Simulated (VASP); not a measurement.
Level of theory: PBE GGA, VASP's PBE PAW potentials (set 64) (plane waves; VASP).

The input files of a VASP run:

**POSCAR**
```
Sn
5.7270
 -0.5000000000   0.4961033700   0.2792559804
  0.5000000000  -0.4961033700   0.2792559804
  0.5000000000   0.4961033700  -0.2792559804
Sn
2
Cart
  0.5000000000   0.0000000000   0.1396279902
  0.0056100000  -0.0000000000   0.0000000000
```

### INCAR
```
SYSTEM = Sn
PREC = Accurate; ENCUT = 400; LREAL = F
LASPH = T; KSPACING = 0.16; KGAMMA = T
EDIFF = 1E-6; NELM = 100; ALGO = Normal
LMAXMIX = 4
ISMEAR = 1; SIGMA = 0.1
GGA = PE
ISIF = 2
LWAVE = F; LCHARG = F
```

POTCAR, in this order: Sn_d (PBE.64 set). Program: vasp_std.

Output

### OSZICAR
```
       N       E                     dE             d eps       ncg     rms          rms(c)
DAV:   1     0.186876521498E+03    0.18688E+03   -0.13157E+04 38002   0.212E+03
DAV:   2     0.859567780295E+01   -0.17828E+03   -0.17617E+03 37970   0.407E+02
DAV:   3    -0.709353444442E+01   -0.15689E+02   -0.15536E+02 43418   0.130E+02
DAV:   4    -0.753273167865E+01   -0.43920E+00   -0.43754E+00 43550   0.240E+01
DAV:   5    -0.754900836369E+01   -0.16277E-01   -0.16276E-01 50720   0.410E+00    0.260E+00
DAV:   6    -0.752877316949E+01    0.20235E-01   -0.34666E-02 49594   0.302E+00    0.146E+00
DAV:   7    -0.752244606178E+01    0.63271E-02   -0.23480E-02 49124   0.241E+00    0.170E-01
DAV:   8    -0.752233453980E+01    0.11152E-03   -0.24210E-03 43924   0.726E-01    0.327E-02
DAV:   9    -0.752234504648E+01   -0.10507E-04   -0.70687E-05 47088   0.912E-02    0.140E-02
DAV:  10    -0.752234251527E+01    0.25312E-05   -0.78875E-06 45836   0.385E-02    0.277E-03
DAV:  11    -0.752234248805E+01    0.27220E-07   -0.40275E-07 20484   0.949E-03
   1 F= -.75223425E+01 E0= -.75223560E+01  d E =0.406501E-04
```

### OUTCAR
```
------------------------ aborting loop because EDIFF is reached ----------------------------------------
  FORCE on cell =-STRESS in cart. coord.  units (eV):
  Direction    XX          YY          ZZ          XY          YZ          ZX
  --------------------------------------------------------------------------------------
  Total        1.7595511      2.1271549      1.1515403      0.0000000      0.0000000      0.1195677
  in kB       54.1659362     65.4822335     35.4489624      0.0000000      0.0000000      3.6807677
  external PRESSURE =      51.6990440 kB  Pullay stress =       0.0000000 kB
  volume of cell :       52.05
      direct lattice vectors                 reciprocal lattice vectors
    -2.863500000  2.841184000  1.599299000     0.000000000  0.175982970  0.312636974
     2.863500000 -2.841184000  1.599299000     0.174611489  0.000000000  0.312636974
     2.863500000  2.841184000 -1.599299000     0.174611489  0.175982970  0.000000000
 POSITION                                       TOTAL-FORCE (eV/Angst)
 -----------------------------------------------------------------------------------
      2.86350      0.00000      0.79965         0.147590      0.000000     -0.031830
      0.03213      0.00000      0.00000        -0.147590      0.000000      0.031830
 -----------------------------------------------------------------------------------
    total drift:                                0.000183      0.000002      0.000001
  FREE ENERGIE OF THE ION-ELECTRON SYSTEM (eV)
  ---------------------------------------------------
  free  energy   TOTEN  =        -7.5223424881 eV

  energy  without entropy=       -7.5223831381  energy(sigma->0) =       -7.52235604
```
(Selected blocks of OUTCAR.)

The crystal is Sn in a distorted beta structure: the tetragonal cell is strained to an orthorhombic one, and the second atom is moved off its ideal site along x, which is why the forces aren't zero. The cell was not relaxed at this level. The run is one of a series of settings (KGAMMA = .TRUE., KSPACING = 0.16, KPOINTS file removed against the base run), some of them coarse on purpose.
